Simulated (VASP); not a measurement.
# BCNHCl: 2 changes to a working input (ionisation energy of a molecule)

BCNHCl, molecule in box, 5 atoms in the cell. PBE0; PAW potentials N, C, B, Cl, H (PBE set).

This input works:

INCAR.step1:
```
  PREC = Accurate
  ENCUT = 525
  EDIFF = 1E-6
  ISMEAR = 0
  SIGMA = 0.01
  LREAL = F
  LASPH = T
  ALGO = All
  NELM = 120
  LWAVE = F
  LCHARG = F
  GGA = PE
  LHFCALC = T
  AEXX = 0.25
  ISYM = 0
  PRECFOCK = Fast
  ISEARCH = 1
  HFRCUT = -1
  IDIPOL = 4
  DIPOL = 0.5 0.5 0.5
  LDIPOL = T
```

INCAR.step2, as INCAR.step1 but for:
```
- NELM = 120
+ NELM = 200
+ ISPIN = 2
+ MAGMOM = 0.20 0.20 0.20 0.20 0.20
+ NUPDOWN = 1
+ NELECT = 19.0
```

KPOINTS:
```
Automatic mesh
0
Gamma
  1 1 1
  0 0 0
```

POSCAR:
```
BHCNCl
1.0
   12.9600000000      0.0000000000      0.0000000000
    0.0000000000     12.9600000000      0.0000000000
    0.0000000000      0.0000000000     12.9600000000
N C B Cl H
1 1 1 1 1
Direct
    0.6027323525      0.3857988048      0.5929446933
    0.5603286021      0.4466988795      0.5416970381
    0.5071093301      0.5285664025      0.4755363850
    0.3972676475      0.4959525931      0.4070553067
    0.5404495626      0.6142011952      0.4707486450
```

Commands (each step's output is kept before the next begins):
```
cat potpaw_PBE.64/N/POTCAR potpaw_PBE.64/C/POTCAR potpaw_PBE.64/B/POTCAR potpaw_PBE.64/Cl/POTCAR potpaw_PBE.64/H/POTCAR > POTCAR
cp INCAR.step1 INCAR
mpirun -np 4 vasp_gam > vasp.out
rm WAVECAR CHG
cp INCAR.step2 INCAR
mpirun -np 4 vasp_gam > vasp.out
```

Change A:

```
(all steps)
+ EPSILON = 78.4
```

Change B:

```
(step 2)
- ISPIN = 2
- MAGMOM = 0.20 0.20 0.20 0.20 0.20
- NUPDOWN = 1
```

How does each of the changed runs end?

## Answer

- A: The run ends normally, but its results are wrong: vertical ionisation energy 10.533 in place of 12.083 eV. EPSILON of water typed for a molecule in vacuum.
- B: The run ends normally, but its results are wrong: vertical ionisation energy 12.844 in place of 12.083 eV. Cation without spin.

EPSILON is the medium's dielectric constant, by which VASP divides its corrections.
Taking one electron from a closed shell leaves an unpaired one.

The working inputs serve as the yardstick here. Their own meshes and cutoffs needn't be converged.

Timing: 4 timed runs behind this (inputs of 5 atoms) needed 4 to 89 min of wall time each, on 4 MPI ranks of AMD EPYC 7R43 (Zen 3). For example: PBE0 relaxation, 89 min. The hosts were shared with other jobs, which can slow a run.
